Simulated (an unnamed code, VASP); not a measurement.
# Cross-check of Y2CO2 between VASP and the unnamed code, part 3 of 3

One calculation is typed for both programs; each brings its own data sets. How far apart do they land? The cell is taken from a series of runs on this material, whose earlier steps may have relaxed, scaled, displaced or heated it; both programs get it as it stands.

VASP 6.6.1 and the unnamed code.

So far: The starting structure; the unnamed code: zone-centre phonons, PBEsol; VASP: zone-centre phonons, PBEsol.

## (3) VASP: zone-centre phonons, PBEsol (continued)

Level of this step: PBEsol; plane waves and PAW (C, Y_sv, O) (VASP).

Numbers of over 12 decimals in the logs are rounded to 6 here.

From OUTCAR (step 3):

```text
ion  position               nearest neighbor table
   1  0.000  0.000  0.297-   2 2.67   3 2.67   2 2.67   3 2.67   2 2.67   3 2.67
   2  0.333  0.667  0.349-   4 2.15   4 2.15   4 2.15   1 2.67   1 2.67   1 2.67   3 4.04   3 4.04
                             3 4.04
   3  0.667  0.333  0.245-   5 2.15   5 2.15   5 2.15   1 2.67   1 2.67   1 2.67   2 4.04   2 4.04
                             2 4.04
   4  0.667  0.333  0.371-   2 2.15   2 2.15   2 2.15
   5  0.333  0.667  0.223-   3 2.15   3 2.15   3 2.15

  LATTYP: Found a hexagonal cell.
 ALAT       =     3.4919716954
 C/A-ratio  =     9.6523657464

 Subroutine GETGRP returns: Found 12 space group operations
 (whereof  6 operations were pure point group operations)

The static configuration has the point symmetry C_3v.
 The point group associated with its full space group is D_3d.

 Found     19 irreducible k-points:

   k-points           NKPTS =     19   k-points in BZ     NKDIM =     19   number of bands    NBANDS=     25

   dimension x,y,z NGX =    28 NGY =   28 NGZ =  270
   dimension x,y,z NGXF=    56 NGYF=   56 NGZF=  540

   ENCUT  =  600.0 eV  44.10 Ry    6.64 a.u.   6.97  6.97 67.32*2*pi/ulx,y,z

   NELECT =      38.0000    total number of electrons

 k-points in reciprocal lattice and weights: Automatic mesh
   0.00000000  0.00000000  0.00000000       0.007
   0.08333333  0.00000000  0.00000000       0.042
   0.16666667  0.00000000  0.00000000       0.042
   0.25000000  0.00000000  0.00000000       0.042
   0.33333333  0.00000000  0.00000000       0.042
   0.41666667  0.00000000  0.00000000       0.042
   0.50000000  0.00000000  0.00000000       0.021
   0.08333333  0.08333333  0.00000000       0.042
   0.16666667  0.08333333  0.00000000       0.083
[...]
0.33333333  0.25000000  0.00000000       0.083
   0.33333333  0.33333333  0.00000000       0.014

 average (electrostatic) potential at core
       1 -58.2421       2 -42.1905       3 -42.1905       4 -77.8209       5 -77.8209

  Total       -0.0369977     -0.0369977     -0.1015388      0.0000000     -0.0000000      0.0000000
  in kB       -0.1665361     -0.1665361     -0.4570526      0.0000000     -0.0000000      0.0000000
  external PRESSURE =      -0.2633749 kB  Pullay stress =       0.0000000 kB

  energy-cutoff  :      600.00
  volume of cell :      355.94
      direct lattice vectors                 reciprocal lattice vectors
     3.491971695  0.000000000  0.000000000     0.286371164  0.165336469  0.000000000
    -1.745985848  3.024136197  0.000000000     0.000000000  0.330672938  0.000000000
     0.000000000  0.000000000 33.705787980     0.000000000  0.000000000  0.029668495

 POSITION                                       TOTAL-FORCE (eV/Angst)
 -----------------------------------------------------------------------------------
      0.00000      0.00000     10.00000         0.000000     -0.000000      0.000000
     -0.00000      2.01609     11.74769         0.000000      0.000000     -0.007334
      1.74599      1.00805      8.25231         0.000000     -0.000000      0.007334
      1.74599      1.00805     12.49268        -0.000000      0.000000      0.003163
     -0.00000      2.01609      7.50732        -0.000000     -0.000000     -0.003163
 -----------------------------------------------------------------------------------
    total drift:                                0.000000      0.000000     -0.000076

 Eigenvectors and eigenvalues of the dynamical matrix
 ----------------------------------------------------

   1 f  =   13.432922 THz    84.401539 2PiTHz  448.074054 cm-1    55.554077 meV
             X         Y         Z           dx          dy          dz
      0.000000  0.000000 10.000000     0.126869   -0.000002   -0.000000
     -0.000000  2.016091 11.747687     0.254834   -0.000004    0.000000
      1.745986  1.008045  8.252313     0.254834   -0.000004    0.000000
      1.745986  1.008045 12.492684    -0.653461    0.000011    0.000000
     -0.000000  2.016091  7.507316    -0.653461    0.000011    0.000000

   2 f  =   13.432922 THz    84.401539 2PiTHz  448.074054 cm-1    55.554077 meV
             X         Y         Z           dx          dy          dz
      0.000000  0.000000 10.000000    -0.000002   -0.126869    0.000000
     -0.000000  2.016091 11.747687    -0.000004   -0.254834    0.000000
      1.745986  1.008045  8.252313    -0.000004   -0.254834    0.000000
      1.745986  1.008045 12.492684     0.000011    0.653461   -0.000000
     -0.000000  2.016091  7.507316     0.000011    0.653461   -0.000000

   3 f  =   13.078770 THz    82.176336 2PiTHz  436.260812 cm-1    54.089423 meV
             X         Y         Z           dx          dy          dz
      0.000000  0.000000 10.000000     0.000000    0.000000    0.711366
     -0.000000  2.016091 11.747687     0.000000    0.000000    0.076828
      1.745986  1.008045  8.252313    -0.000000   -0.000000    0.076828
      1.745986  1.008045 12.492684    -0.000000   -0.000000   -0.490996
     -0.000000  2.016091  7.507316     0.000000    0.000000   -0.490996

   4 f  =   13.009125 THz    81.738741 2PiTHz  433.937689 cm-1    53.801392 meV
             X         Y         Z           dx          dy          dz
      0.000000  0.000000 10.000000     0.000000    0.000000   -0.000000
     -0.000000  2.016091 11.747687     0.265336    0.000005   -0.000000
      1.745986  1.008045  8.252313    -0.265336   -0.000005   -0.000000
      1.745986  1.008045 12.492684    -0.655436   -0.000011    0.000000
     -0.000000  2.016091  7.507316     0.655436    0.000011    0.000000

   5 f  =   13.009125 THz    81.738741 2PiTHz  433.937689 cm-1    53.801392 meV
             X         Y         Z           dx          dy          dz
      0.000000  0.000000 10.000000    -0.000000   -0.000000    0.000000
     -0.000000  2.016091 11.747687     0.000005   -0.265336    0.000000
      1.745986  1.008045  8.252313    -0.000005    0.265336   -0.000000
      1.745986  1.008045 12.492684    -0.000011    0.655436   -0.000000
     -0.000000  2.016091  7.507316     0.000011   -0.655436   -0.000000

   6 f  =   12.606524 THz    79.209128 2PiTHz  420.508384 cm-1    52.136371 meV
             X         Y         Z           dx          dy          dz
      0.000000  0.000000 10.000000    -0.000000    0.000000   -0.000000
     -0.000000  2.016091 11.747687     0.000000    0.000000    0.261477
      1.745986  1.008045  8.252313    -0.000000   -0.000000   -0.261477
      1.745986  1.008045 12.492684    -0.000000   -0.000000   -0.656985
     -0.000000  2.016091  7.507316     0.000000    0.000000    0.656985

   7 f  =   12.088162 THz    75.952161 2PiTHz  403.217676 cm-1    49.992598 meV
             X         Y         Z           dx          dy          dz
      0.000000  0.000000 10.000000    -0.000000    0.000000   -0.662661
     -0.000000  2.016091 11.747687     0.000000    0.000000    0.306090
      1.745986  1.008045  8.252313    -0.000000   -0.000000    0.306090
      1.745986  1.008045 12.492684    -0.000000   -0.000000   -0.432145
     -0.000000  2.016091  7.507316     0.000000    0.000000   -0.432145

   8 f  =    8.402199 THz    52.792571 2PiTHz  280.267181 cm-1    34.748686 meV
             X         Y         Z           dx          dy          dz
      0.000000  0.000000 10.000000    -0.963888    0.000018    0.000000
     -0.000000  2.016091 11.747687     0.187182   -0.000003   -0.000000
      1.745986  1.008045  8.252313     0.187182   -0.000003    0.000000
      1.745986  1.008045 12.492684    -0.020572    0.000000    0.000000
     -0.000000  2.016091  7.507316    -0.020572    0.000000    0.000000

   9 f  =    8.402199 THz    52.792571 2PiTHz  280.267181 cm-1    34.748686 meV
             X         Y         Z           dx          dy          dz
      0.000000  0.000000 10.000000     0.000018    0.963888    0.000000
     -0.000000  2.016091 11.747687    -0.000003   -0.187182   -0.000000
      1.745986  1.008045  8.252313    -0.000003   -0.187182    0.000000
      1.745986  1.008045 12.492684     0.000000    0.020572    0.000000
     -0.000000  2.016091  7.507316     0.000000    0.020572    0.000000

  10 f  =    3.145517 THz    19.763865 2PiTHz  104.923148 cm-1    13.008807 meV
             X         Y         Z           dx          dy          dz
      0.000000  0.000000 10.000000    -0.000000    0.000000    0.000000
     -0.000000  2.016091 11.747687     0.000000   -0.000000   -0.656985
      1.745986  1.008045  8.252313    -0.000000    0.000000    0.656985
      1.745986  1.008045 12.492684     0.000000   -0.000000   -0.261477
     -0.000000  2.016091  7.507316    -0.000000    0.000000    0.261477

  11 f  =    1.940369 THz    12.191700 2PiTHz   64.723753 cm-1     8.024719 meV
             X         Y         Z           dx          dy          dz
      0.000000  0.000000 10.000000    -0.000000   -0.000000    0.000000
     -0.000000  2.016091 11.747687     0.655436   -0.000198    0.000000
      1.745986  1.008045  8.252313    -0.655436    0.000198    0.000000
      1.745986  1.008045 12.492684     0.265336   -0.000080    0.000000
     -0.000000  2.016091  7.507316    -0.265336    0.000080    0.000000

  12 f  =    1.940369 THz    12.191700 2PiTHz   64.723753 cm-1     8.024719 meV
             X         Y         Z           dx          dy          dz
      0.000000  0.000000 10.000000     0.000000    0.000000    0.000000
     -0.000000  2.016091 11.747687    -0.000198   -0.655436    0.000000
      1.745986  1.008045  8.252313     0.000198    0.655436    0.000000
      1.745986  1.008045 12.492684    -0.000080   -0.265336    0.000000
     -0.000000  2.016091  7.507316     0.000080    0.265336    0.000000

  13 f/i=    0.019294 THz     0.121225 2PiTHz    0.643564 cm-1     0.079792 meV
             X         Y         Z           dx          dy          dz
      0.000000  0.000000 10.000000     0.000000   -0.000000   -0.234177
     -0.000000  2.016091 11.747687     0.000000   -0.000000   -0.632777
      1.745986  1.008045  8.252313     0.000000   -0.000000   -0.632777
      1.745986  1.008045 12.492684     0.000000   -0.000000   -0.268653
     -0.000000  2.016091  7.507316     0.000000   -0.000000   -0.268653

  14 f/i=    0.021179 THz     0.133069 2PiTHz    0.706444 cm-1     0.087588 meV
             X         Y         Z           dx          dy          dz
      0.000000  0.000000 10.000000     0.024229   -0.232890    0.000000
     -0.000000  2.016091 11.747687     0.065446   -0.629078    0.000000
      1.745986  1.008045  8.252313     0.065446   -0.629078    0.000000
      1.745986  1.008045 12.492684     0.027874   -0.267933    0.000000
     -0.000000  2.016091  7.507316     0.027874   -0.267933    0.000000

  15 f/i=    0.021179 THz     0.133069 2PiTHz    0.706444 cm-1     0.087588 meV
             X         Y         Z           dx          dy          dz
      0.000000  0.000000 10.000000    -0.232890   -0.024229   -0.000000
     -0.000000  2.016091 11.747687    -0.629078   -0.065446   -0.000000
      1.745986  1.008045  8.252313    -0.629078   -0.065446   -0.000000
      1.745986  1.008045 12.492684    -0.267933   -0.027874   -0.000000
     -0.000000  2.016091  7.507316    -0.267933   -0.027874   -0.000000

 ELASTIC MODULI CONTR FROM IONIC RELAXATION (kBar)
 Direction    XX          YY          ZZ          XY          YZ          ZX
 --------------------------------------------------------------------------------
 XX        -188.4295    -59.2906   -139.2573      0.0000     69.0039     -0.0000
 YY         -59.2906   -188.4295   -139.2573     -0.0000    -69.0039      0.0000
 ZZ        -139.2573   -139.2573   -190.0650      0.0000     -0.0000     -0.0000
 XY           0.0000     -0.0000      0.0000    -64.5695     -0.0000     73.2205
 YZ          69.0039    -69.0039     -0.0000     -0.0000   -104.1015      0.0000
 ZX          -0.0000      0.0000     -0.0000     73.2205      0.0000   -124.0931
 --------------------------------------------------------------------------------
```

## (4) Comparison

Known differences besides the potentials themselves: the unnamed code cuts the interaction across the vacuum, VASP repeats the sheet without a dipole correction; the cutoff is 420 eV in the unnamed code and 600 eV in VASP; the unnamed code makes its cores anew for this functional, VASP keeps those of its PBE data sets. Total energies have different zeros and are not compared.

Compared:

| quantity | unnamed code | VASP | difference |
| --- | --- | --- | --- |
| optical mode 1 to 2 (cm⁻¹) | 65.1 | 64.7 | +0.58 % |
| optical mode 3 (cm⁻¹) | 105.3 | 104.9 | +0.38 % |
| optical mode 4 to 5 (cm⁻¹) | 279.8 | 280.3 | -0.15 % |
| optical mode 6 (cm⁻¹) | 400.9 | 403.2 | -0.57 % |
| optical mode 7 (cm⁻¹) | 419.8 | 420.5 | -0.17 % |
| optical mode 8 to 9 (cm⁻¹) | 429.9 | 433.9 | -0.94 % |
| optical mode 10 (cm⁻¹) | 437.6 | 436.3 | +0.30 % |
| optical mode 11 to 12 (cm⁻¹) | 443.6 | 448.1 | -0.99 % |

Modes are paired by rising frequency, not by their patterns, so a pair may set unlike modes beside each other; they are those without the splitting of longitudinal modes. Where the cell holds vacuum, a pressure given here is an average over it and none of the material.

## (5) What came out

| Quantity | Value |
| --- | --- |
| r.m.s. difference of the optical zone-centre modes, each program's sorted by frequency (zone-centre phonons, PBEsol) | 2.6 cm⁻¹ |
| difference in optical mode 11 to 12 (zone-centre phonons, PBEsol) | -1.0 % |

In words: The r.m.s. difference of the optical zone-centre modes, each program's sorted by frequency is 2.6 cm⁻¹ (zone-centre phonons, PBEsol). Among the rows given in per cent, the largest difference of the zone-centre phonons, PBEsol pair is in optical mode 11 to 12, -1.0 %. Such differences can come from data sets, numerical settings and the points named under the comparisons, not from the functional's error against experiment.

Run times and hardware (DFPT phonons, PBEsol, Y2CO2, 5 atoms, k-mesh 12×12×1), on shared hosts:

| program | cutoff | hardware | wall time |
| --- | --- | --- | --- |
| VASP | 600 eV | 2 MPI ranks of AMD EPYC 9R45 (Zen 5) | not given |
| unnamed code | 420 eV | 4 threads of Arm Neoverse V2 | 1.9 min |

[Lines on the potential files, build, host, timing and source positions are cut from VASP's logs without a mark.]

[Logs are printed without paths, hosts, clocks, repeated set-up lines and the standing remarks that a program may print on its own settings, such as how far it seeks lower states.]

[Hosts, paths, dates, database ids (printed as entryN), source tags and the programs' standing remarks are cut or masked in the printed files.]

[VASP runs that did not converge can be left out without a line of their own.]
